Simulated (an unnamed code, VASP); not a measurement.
# Cross-check of RePd2 (Pd-Re-Pd stack, (100) layers) between VASP and the unnamed code, part 2 of 2

Aim: how closely do two programs agree when they are given the same cell, functional and k mesh? The cell is taken from a series of runs on this material, whose earlier steps may have relaxed, scaled, displaced or heated it; both programs get it as it stands.

VASP 6.6.1 and the unnamed code.

So far: The starting structure; the unnamed code: zone-centre phonons, PBE.

## (3) VASP: zone-centre phonons, PBE

Level of this step: PBE; plane waves and PAW (Pd, Re) (VASP).

The same cell, functional, mesh and smearing now go to VASP, with its own data sets.

Lines of VASP's logs that name or quote its potential files are left out.

The input, INCAR:

```
SYSTEM = RePd2
PREC = Accurate
ENCUT = 600
EDIFF = 1E-08
NELM = 120
ISMEAR = 1
SIGMA = 0.2
LREAL = .FALSE.
ALGO = Normal
GGA = PE
NBANDS = 19
LASPH = .TRUE.
LORBIT = 11
LWAVE = .FALSE.
LCHARG = .FALSE.
ISIF = 2
IBRION = 8
GGA_COMPAT = .FALSE.
NELMDL = -8
KPAR = 2
```

The input, POSCAR:

```
RePd2
1.0
    2.7393321626      0.0000000000      0.0000000000
    0.0000000000      2.7393321626      0.0000000000
    0.0000000000      0.0000000000     31.5776804790
Pd Re
2 1
Direct
    0.0000000000      0.0000000000      0.1761399981
    0.0000000000      0.0000000000      0.2953588509
    0.5000000000      0.5000000000      0.2357494245
```

The input, KPOINTS:

```
Automatic mesh
0
Gamma
6 6 1
0 0 0
```

The projector-augmented-wave data sets are Pd and Re (PBE family, release 64).

Started as:

```sh
> mpirun -np 2 vasp_std
```

Numbers of over 12 decimals in the logs are rounded to 6 here.

The program printed:

```text
[banner, memory and clock lines left out]
running    2 mpi-ranks, on    1 nodes
 distrk:  each k-point on    1 cores,    2 groups
 distr:  one band on    1 cores,    1 groups

 POSCAR found type information on POSCAR PdRe
 POSCAR found :  2 types and       3 ions
 LDA part: xc-table for (Slater+PW92), standard interpolation
 POSCAR, INCAR and KPOINTS ok, starting setup
 FFT: planning ... GRIDC
 FFT: planning ... GRID_SOFT
 FFT: planning ... GRID
 WAVECAR not read
 entering main loop
       N       E                     dE             d eps       ncg     rms          rms(c)
DAV:   1     0.152645550000E+03    0.15265E+03   -0.10894E+04   573   0.121E+03
DAV:   2    -0.116650053423E+02   -0.16431E+03   -0.15806E+03   656   0.287E+02
DAV:   3    -0.223439223887E+02   -0.10679E+02   -0.97536E+01   632   0.686E+01
DAV:   4    -0.227473417998E+02   -0.40342E+00   -0.39651E+00   600   0.119E+01
DAV:   5    -0.227606081249E+02   -0.13266E-01   -0.13169E-01   534   0.186E+00
DAV:   6    -0.227615756532E+02   -0.96753E-03   -0.96586E-03   672   0.770E-01
DAV:   7    -0.227616024535E+02   -0.26800E-04   -0.26205E-04   544   0.652E-02
DAV:   8    -0.227616034198E+02   -0.96633E-06   -0.96145E-06   680   0.222E-02    0.284E+01
DAV:   9    -0.215983865202E+02    0.11632E+01   -0.20427E+00   639   0.292E+01    0.972E+00
DAV:  10    -0.214364084924E+02    0.16198E+00   -0.10844E+00   592   0.101E+01    0.302E+00
DAV:  11    -0.213617988763E+02    0.74610E-01   -0.45822E-01   632   0.168E+01    0.143E+00
DAV:  12    -0.213326501724E+02    0.29149E-01   -0.61828E-02   629   0.492E+00    0.364E-01
DAV:  13    -0.213313709705E+02    0.12792E-02   -0.33742E-03   648   0.781E-01    0.978E-02
DAV:  14    -0.213310398906E+02    0.33108E-03   -0.26674E-04   586   0.132E-01    0.611E-02
[...]
DAV:  23    -0.213316622326E+02   -0.38993E-05   -0.10281E-07   420   0.122E-03    0.423E-04
DAV:  24    -0.213316650795E+02   -0.28469E-05   -0.84832E-08   358   0.941E-04    0.186E-04
DAV:  25    -0.213316657604E+02   -0.68089E-06   -0.12031E-08   344   0.716E-04    0.289E-04
DAV:  26    -0.213316672609E+02   -0.15005E-05   -0.38519E-08   334   0.103E-03    0.303E-04
DAV:  27    -0.213316674186E+02   -0.15769E-06   -0.19253E-09   333   0.588E-04    0.114E-04
DAV:  28    -0.213316675668E+02   -0.14825E-06   -0.20497E-10   292   0.500E-04    0.180E-04
DAV:  29    -0.213316676561E+02   -0.89253E-07   -0.27195E-10   283   0.529E-04    0.108E-04
DAV:  30    -0.213316676651E+02   -0.90163E-08    0.46665E-10   268   0.375E-04
   1 F= -.21331668E+02 E0= -.21328024E+02  d E =-.109316E-01
 Linear response reoptimize wavefunctions to high precision
DAV:   1    -0.213316676711E+02   -0.60554E-08    0.46866E-10   275   0.340E-04
DAV:   2    -0.213316676711E+02    0.18190E-10    0.57381E-10   250   0.272E-04
 Linear response DOF=           4
 Linear response progress:
  Degree of freedom:   1/  4
       N       E                     dE             d eps       ncg     rms          rms(c)
RMM:   1    -0.241969000156E+00   -0.24197E+00   -0.20387E-01  1173   0.471E+00
RMM:   2    -0.244149206861E+00   -0.21802E-02   -0.92683E-03   991   0.136E+00    0.945E-02
RMM:   3    -0.244616665516E+00   -0.46746E-03   -0.20335E-03  1203   0.308E-01    0.677E-02
RMM:   4    -0.244647633887E+00   -0.30968E-04   -0.18795E-04  1153   0.965E-02    0.623E-02
RMM:   5    -0.244659947638E+00   -0.12314E-04   -0.11049E-04  1162   0.919E-02    0.510E-02
RMM:   6    -0.244607837295E+00    0.52110E-04   -0.24897E-05  1127   0.456E-02    0.847E-03
RMM:   7    -0.244570894880E+00    0.36942E-04   -0.41309E-06  1099   0.165E-02    0.546E-03
RMM:   8    -0.244561272315E+00    0.96226E-05   -0.57756E-07  1081   0.956E-03    0.144E-03
RMM:   9    -0.244556076420E+00    0.51959E-05    0.47045E-08  1112   0.259E-03    0.821E-04
RMM:  10    -0.244550367853E+00    0.57086E-05   -0.10219E-07  1165   0.103E-03    0.179E-04
RMM:  11    -0.244548638789E+00    0.17291E-05   -0.16162E-07  1248   0.327E-04    0.554E-05
RMM:  12    -0.244548427279E+00    0.21151E-06   -0.94461E-08  1138   0.163E-04    0.345E-05
RMM:  13    -0.244548525913E+00   -0.98633E-07    0.13212E-07  1229   0.112E-04    0.117E-05
RMM:  14    -0.244548562568E+00   -0.36655E-07   -0.12925E-08  1339   0.888E-05    0.427E-06
RMM:  15    -0.244548579466E+00   -0.16898E-07    0.26655E-08  1396   0.827E-05    0.298E-06
RMM:  16    -0.244548586269E+00   -0.68030E-08    0.36307E-08  1425   0.841E-05    0.225E-06
 first order change of Fermi-energy  -0.11450E-02
 force on displaced ion       1 direction 1 :  -4.100   0.000  -0.026
 Linear response progress:
  Degree of freedom:   2/  4
       N       E                     dE             d eps       ncg     rms          rms(c)
RMM:   1    -0.280577600977E+00   -0.28058E+00   -0.83720E-02   526   0.129E+01
RMM:   2    -0.300406288593E+00   -0.19829E-01   -0.41031E-02   741   0.184E+00    0.286E-01
RMM:   3    -0.303908290772E+00   -0.35020E-02   -0.83796E-03   702   0.843E-01    0.510E-01
RMM:   4    -0.301116051258E+00    0.27922E-02   -0.14584E-03   660   0.391E-01    0.242E-01
RMM:   5    -0.302429689489E+00   -0.13136E-02   -0.10266E-03   655   0.365E-01    0.255E-01
RMM:   6    -0.301555414661E+00    0.87427E-03   -0.57238E-04   663   0.272E-01    0.343E-02
RMM:   7    -0.301698727249E+00   -0.14331E-03   -0.85705E-05   775   0.607E-02    0.171E-02
RMM:   8    -0.301652042373E+00    0.46685E-04   -0.29354E-06   669   0.219E-02    0.106E-02
RMM:   9    -0.301552310714E+00    0.99732E-04   -0.83520E-06   760   0.195E-02    0.245E-03
RMM:  10    -0.301536000638E+00    0.16310E-04   -0.53281E-07   716   0.642E-03    0.148E-03
RMM:  11    -0.301535932932E+00    0.67707E-07   -0.50930E-07   730   0.244E-03    0.428E-04
RMM:  12    -0.301540234297E+00   -0.43014E-05    0.77270E-07   733   0.987E-04    0.187E-04
RMM:  13    -0.301542274574E+00   -0.20403E-05    0.15420E-08   828   0.470E-04    0.140E-04
RMM:  14    -0.301544448241E+00   -0.21737E-05   -0.35927E-09   821   0.309E-04    0.104E-04
RMM:  15    -0.301545665968E+00   -0.12177E-05   -0.97668E-08   823   0.367E-04    0.554E-05
RMM:  16    -0.301545921459E+00   -0.25549E-06   -0.47935E-08   828   0.169E-04    0.277E-05
RMM:  17    -0.301546029671E+00   -0.10821E-06    0.88248E-08   862   0.154E-04    0.148E-05
RMM:  18    -0.301546083591E+00   -0.53920E-07   -0.81253E-08   816   0.123E-04    0.120E-05
RMM:  19    -0.301545915499E+00    0.16809E-06    0.25670E-08   834   0.117E-04    0.682E-06
RMM:  20    -0.301545970559E+00   -0.55060E-07   -0.62737E-08   833   0.905E-05    0.227E-06
RMM:  21    -0.301545986027E+00   -0.15468E-07    0.18097E-08   889   0.814E-05    0.106E-06
RMM:  22    -0.301545997288E+00   -0.11261E-07   -0.15282E-09   884   0.813E-05    0.979E-07
RMM:  23    -0.301545982905E+00    0.14383E-07    0.48842E-08   918   0.784E-05    0.497E-07
RMM:  24    -0.301545980876E+00    0.20290E-08   -0.20439E-08   918   0.775E-05    0.257E-07
 first order change of Fermi-energy   0.14681E+00
 force on displaced ion       1 direction 3 :   0.000   0.000  -7.118
 Linear response progress:
  Degree of freedom:   3/  4
       N       E                     dE             d eps       ncg     rms          rms(c)
RMM:   1    -0.900206046719E-01   -0.90021E-01   -0.48941E+00   703   0.120E+02
RMM:   2    -0.145847820427E+00   -0.55827E-01   -0.61976E-02  1151   0.217E+00    0.135E-01
RMM:   3    -0.145328357725E+00    0.51946E-03   -0.12777E-03  1162   0.282E-01    0.796E-02
RMM:   4    -0.144841718860E+00    0.48664E-03   -0.85050E-04  1214   0.227E-01    0.142E-02
RMM:   5    -0.144860910920E+00   -0.19192E-04   -0.37926E-05  1252   0.444E-02    0.937E-03
RMM:   6    -0.144870813996E+00   -0.99031E-05   -0.91747E-06  1132   0.258E-02    0.761E-03
RMM:   7    -0.144869230205E+00    0.15838E-05   -0.84872E-07  1159   0.157E-02    0.188E-03
RMM:   8    -0.144865792980E+00    0.34372E-05   -0.44568E-06  1235   0.445E-03    0.544E-04
RMM:   9    -0.144862851487E+00    0.29415E-05    0.61352E-07  1386   0.124E-03    0.220E-04
RMM:  10    -0.144862812611E+00    0.38876E-07    0.26795E-07  1239   0.859E-04    0.754E-05
RMM:  11    -0.144862676562E+00    0.13605E-06   -0.37114E-07  1291   0.290E-04    0.495E-05
RMM:  12    -0.144862727663E+00   -0.51101E-07   -0.53904E-07  1319   0.180E-04    0.175E-05
RMM:  13    -0.144862724822E+00    0.28417E-08   -0.40322E-07  1352   0.973E-05    0.413E-06
RMM:  14    -0.144862731530E+00   -0.67085E-08   -0.30588E-07  1441   0.693E-05    0.224E-06
RMM:  15    -0.144862726935E+00    0.45953E-08   -0.25587E-07  1303   0.629E-05    0.133E-06
RMM:  16    -0.144862722373E+00    0.45619E-08   -0.21845E-07  1297   0.626E-05    0.354E-07
RMM:  17    -0.144862722621E+00   -0.24777E-09   -0.20104E-07   959   0.611E-05    0.224E-07
RMM:  18    -0.144862721148E+00    0.14728E-08   -0.18489E-07   988   0.611E-05    0.113E-07
RMM:  19    -0.144862720853E+00    0.29437E-09   -0.18318E-07   902   0.609E-05    0.149E-07
RMM:  20    -0.144862721227E+00   -0.37390E-09   -0.17312E-07   825   0.609E-05    0.662E-08
 first order change of Fermi-energy   0.85764E-03
 force on displaced ion       3 direction 1 :  -7.314   0.000   0.000
 Linear response progress:
  Degree of freedom:   4/  4
       N       E                     dE             d eps       ncg     rms          rms(c)
RMM:   1    -0.154947156017E+00   -0.15495E+00   -0.50214E+00   456   0.117E+02
RMM:   2    -0.213246178758E+00   -0.58299E-01   -0.76467E-02   705   0.237E+00    0.248E-01
RMM:   3    -0.212744055059E+00    0.50212E-03   -0.27017E-03   751   0.359E-01    0.265E-01
RMM:   4    -0.212196193900E+00    0.54786E-03   -0.72554E-04   796   0.220E-01    0.142E-01
RMM:   5    -0.212168840773E+00    0.27353E-04   -0.65168E-04   786   0.209E-01    0.439E-02
RMM:   6    -0.212136993368E+00    0.31847E-04   -0.14434E-05   781   0.437E-02    0.894E-03
RMM:   7    -0.212128568780E+00    0.84246E-05   -0.26401E-06   720   0.246E-02    0.640E-03
RMM:   8    -0.212124425780E+00    0.41430E-05   -0.18887E-06   727   0.126E-02    0.238E-03
RMM:   9    -0.212124235911E+00    0.18987E-06   -0.17681E-07   738   0.671E-03    0.706E-04
RMM:  10    -0.212122720804E+00    0.15151E-05    0.96883E-07   857   0.154E-03    0.474E-04
RMM:  11    -0.212122081403E+00    0.63940E-06    0.29015E-06   802   0.589E-04    0.135E-04
RMM:  12    -0.212121753128E+00    0.32828E-06    0.75778E-07   814   0.416E-04    0.758E-05
RMM:  13    -0.212121631123E+00    0.12200E-06   -0.14775E-07   889   0.251E-04    0.676E-05
RMM:  14    -0.212121664496E+00   -0.33373E-07   -0.13960E-07   902   0.280E-04    0.343E-05
RMM:  15    -0.212121638809E+00    0.25687E-07   -0.34443E-07   835   0.171E-04    0.135E-05
RMM:  16    -0.212121616590E+00    0.22219E-07   -0.19484E-07   922   0.124E-04    0.110E-05
RMM:  17    -0.212121604104E+00    0.12486E-07   -0.38372E-07   899   0.130E-04    0.637E-06
RMM:  18    -0.212121604443E+00   -0.33928E-09   -0.18233E-07   886   0.942E-05    0.246E-06
RMM:  19    -0.212121621510E+00   -0.17067E-07   -0.12730E-07   885   0.869E-05    0.134E-06
RMM:  20    -0.212121614576E+00    0.69337E-08   -0.54652E-08   876   0.821E-05    0.902E-07
 first order change of Fermi-energy   0.37577E-05
 force on displaced ion       3 direction 3 :  -0.000  -0.000 -11.212
 Linear response finished
```

Hardware: 2 MPI ranks of AMD EPYC 9R45 (Zen 5), shared host.

Parts of OUTCAR (step 3):

```text
ion  position               nearest neighbor table
   1  0.000  0.000  0.176-   3 2.70   3 2.70   3 2.70   3 2.70
   2  0.000  0.000  0.295-   3 2.70   3 2.70   3 2.70   3 2.70
   3  0.500  0.500  0.236-   1 2.70   2 2.70   1 2.70   2 2.70   1 2.70   2 2.70   1 2.70   2 2.70

  LATTYP: Found a simple tetragonal cell.
 ALAT       =     2.7393321626
 C/A-ratio  =    11.5275105773

 Subroutine GETGRP returns: Found 16 space group operations
 (whereof  8 operations were pure point group operations)

The static configuration has the point symmetry C_4v.
 The point group associated with its full space group is D_4h.

 Found     10 irreducible k-points:

   k-points           NKPTS =     10   k-points in BZ     NKDIM =     10   number of bands    NBANDS=     19

   dimension x,y,z NGX =    24 NGY =   24 NGZ =  252
   dimension x,y,z NGXF=    48 NGYF=   48 NGZF=  504

   ENCUT  =  600.0 eV  44.10 Ry    6.64 a.u.   5.47  5.47 63.07*2*pi/ulx,y,z

   NELECT =      27.0000    total number of electrons

 k-points in reciprocal lattice and weights: Automatic mesh
   0.00000000  0.00000000  0.00000000       0.028
   0.16666667  0.00000000  0.00000000       0.111
   0.33333333  0.00000000  0.00000000       0.111
   0.50000000  0.00000000  0.00000000       0.056
   0.16666667  0.16666667  0.00000000       0.111
   0.33333333  0.16666667  0.00000000       0.222
   0.50000000  0.16666667  0.00000000       0.111
   0.33333333  0.33333333  0.00000000       0.111
   0.50000000  0.33333333  0.00000000       0.111
   0.50000000  0.50000000  0.00000000       0.028

 average (electrostatic) potential at core
       1 -82.5380       2 -82.5380       3 -49.7677

  Total        0.1909755      0.1909755     -0.4403249      0.0000000      0.0000000     -0.0000000
  in kB        1.2912747      1.2912747     -2.9772423      0.0000000      0.0000000     -0.0000000
  external PRESSURE =      -0.1315643 kB  Pullay stress =       0.0000000 kB

  energy-cutoff  :      600.00
  volume of cell :      236.96
      direct lattice vectors                 reciprocal lattice vectors
     2.739332163  0.000000000  0.000000000     0.365052480  0.000000000  0.000000000
     0.000000000  2.739332163  0.000000000     0.000000000  0.365052480  0.000000000
     0.000000000  0.000000000 31.577680479     0.000000000  0.000000000  0.031667937

 POSITION                                       TOTAL-FORCE (eV/Angst)
 -----------------------------------------------------------------------------------
      0.00000      0.00000      5.56209         0.000000     -0.000000      0.109236
      0.00000      0.00000      9.32675         0.000000      0.000000     -0.109236
      1.36967      1.36967      7.44442         0.000000     -0.000000      0.000000
 -----------------------------------------------------------------------------------
    total drift:                                0.000000     -0.000000     -0.000044

 Eigenvectors and eigenvalues of the dynamical matrix
 ----------------------------------------------------

   1 f  =    5.252758 THz    33.004049 2PiTHz  175.213132 cm-1    21.723650 meV
             X         Y         Z           dx          dy          dz
      0.000000  0.000000  5.562093    -0.000000    0.000000    0.483029
      0.000000  0.000000  9.326747    -0.000000    0.000000    0.483029
      1.369666  1.369666  7.444420    -0.000000   -0.000000   -0.730319

   2 f  =    4.451580 THz    27.970103 2PiTHz  148.488731 cm-1    18.410248 meV
             X         Y         Z           dx          dy          dz
      0.000000  0.000000  5.562093     0.000000   -0.000000   -0.707107
      0.000000  0.000000  9.326747     0.000000   -0.000000    0.707107
      1.369666  1.369666  7.444420    -0.000000    0.000000   -0.000000

   3 f  =    4.240952 THz    26.646685 2PiTHz  141.462918 cm-1    17.539159 meV
             X         Y         Z           dx          dy          dz
      0.000000  0.000000  5.562093     0.482820   -0.000351    0.000000
      0.000000  0.000000  9.326747     0.482820   -0.000351   -0.000000
      1.369666  1.369666  7.444420    -0.730595    0.000531   -0.000000

   4 f  =    4.240952 THz    26.646685 2PiTHz  141.462918 cm-1    17.539159 meV
             X         Y         Z           dx          dy          dz
      0.000000  0.000000  5.562093     0.000351    0.482820   -0.000000
      0.000000  0.000000  9.326747     0.000351    0.482820    0.000000
      1.369666  1.369666  7.444420    -0.000531   -0.730595    0.000000

   5 f  =    3.232127 THz    20.308050 2PiTHz  107.812138 cm-1    13.366996 meV
             X         Y         Z           dx          dy          dz
      0.000000  0.000000  5.562093     0.705051   -0.053875   -0.000000
      0.000000  0.000000  9.326747    -0.705051    0.053875    0.000000
      1.369666  1.369666  7.444420    -0.000000    0.000000    0.000000

   6 f  =    3.232127 THz    20.308050 2PiTHz  107.812138 cm-1    13.366996 meV
             X         Y         Z           dx          dy          dz
      0.000000  0.000000  5.562093    -0.053875   -0.705051    0.000000
      0.000000  0.000000  9.326747     0.053875    0.705051   -0.000000
      1.369666  1.369666  7.444420     0.000000   -0.000000   -0.000000

   7 f/i=    0.000024 THz     0.000150 2PiTHz    0.000795 cm-1     0.000099 meV
             X         Y         Z           dx          dy          dz
      0.000000  0.000000  5.562093     0.000000    0.000000   -0.516414
      0.000000  0.000000  9.326747     0.000000    0.000000   -0.516414
      1.369666  1.369666  7.444420     0.000000    0.000000   -0.683106

   8 f/i=    0.001692 THz     0.010633 2PiTHz    0.056447 cm-1     0.006999 meV
             X         Y         Z           dx          dy          dz
      0.000000  0.000000  5.562093    -0.515231    0.037699    0.000000
      0.000000  0.000000  9.326747    -0.515231    0.037699    0.000000
      1.369666  1.369666  7.444420    -0.680991    0.049828    0.000000

   9 f/i=    0.001692 THz     0.010633 2PiTHz    0.056447 cm-1     0.006999 meV
             X         Y         Z           dx          dy          dz
      0.000000  0.000000  5.562093     0.037699    0.515231    0.000000
      0.000000  0.000000  9.326747     0.037699    0.515231    0.000000
      1.369666  1.369666  7.444420     0.049828    0.680991    0.000000

 ELASTIC MODULI CONTR FROM IONIC RELAXATION (kBar)
 Direction    XX          YY          ZZ          XY          YZ          ZX
 --------------------------------------------------------------------------------
 XX        -238.3548   -238.3548   -315.5710      0.0000      0.0000     -0.0000
 YY        -238.3548   -238.3548   -315.5710      0.0000      0.0000     -0.0000
 ZZ        -315.5710   -315.5710   -417.8019      0.0000      0.0000     -0.0000
 XY           0.0000      0.0000      0.0000      0.0000      0.0000      0.0000
 YZ           0.0000      0.0000      0.0000      0.0000   -153.3445     -0.0000
 ZX          -0.0000     -0.0000     -0.0000      0.0000     -0.0000   -220.0518
 --------------------------------------------------------------------------------
```

The data set Re keeps the semicore shell frozen, which is cheaper and a little less accurate.

## (4) Side by side

Known differences besides the potentials themselves: the unnamed code cuts the interaction across the vacuum, VASP repeats the sheet without a dipole correction; VASP's run holds the zone centre alone; the data sets hold 51 valence electrons in the unnamed code (on its PAW soft_1 files) and 27 in VASP; the cutoff is 420 eV in the unnamed code and 600 eV in VASP. Total energies have different zeros and are not compared.

Compared:

| quantity | unnamed code | VASP | difference |
| --- | --- | --- | --- |
| optical mode 1 to 2 (cm⁻¹) | 106.8 | 107.8 | -0.93 % |
| optical mode 3 to 4 (cm⁻¹) | 142.6 | 141.5 | +0.83 % |
| optical mode 5 (cm⁻¹) | 148.9 | 148.5 | +0.30 % |
| optical mode 6 (cm⁻¹) | 167.1 | 175.2 | -4.65 % |

Modes are paired by rising frequency, not by their patterns, so a pair may set unlike modes beside each other; they are those without the splitting of longitudinal modes. Where the cell holds vacuum, a pressure given here is an average over it and none of the material.

## (5) Outcome

* r.m.s. difference of the optical zone-centre modes, each program's sorted by frequency (zone-centre phonons, PBE): 3.4 cm⁻¹
* difference in optical mode 6 (zone-centre phonons, PBE): -4.6 %

What this shows: The r.m.s. difference of the optical zone-centre modes, each program's sorted by frequency is 3.4 cm⁻¹ (zone-centre phonons, PBE). The data sets hold unlike numbers of valence electrons (51 in the unnamed code and 27 in VASP), so part of the differences may come from the potentials. Among the rows given in per cent, the largest difference of the zone-centre phonons, PBE pair is in optical mode 6, -4.6 %. Such differences can come from data sets, numerical settings and the points named under the comparisons, not from the functional's error against experiment.

[Lines on the potential files, build, host, timing and source positions are cut from VASP's logs without a mark.]

[Logs are printed without paths, hosts, clocks, repeated set-up lines and the standing remarks that a program may print on its own settings, such as how far it seeks lower states.]

[Hosts, paths, dates, database ids (printed as entryN), source tags and the programs' standing remarks are cut or masked in the printed files.]

[VASP runs that did not converge can be left out without a line of their own.]
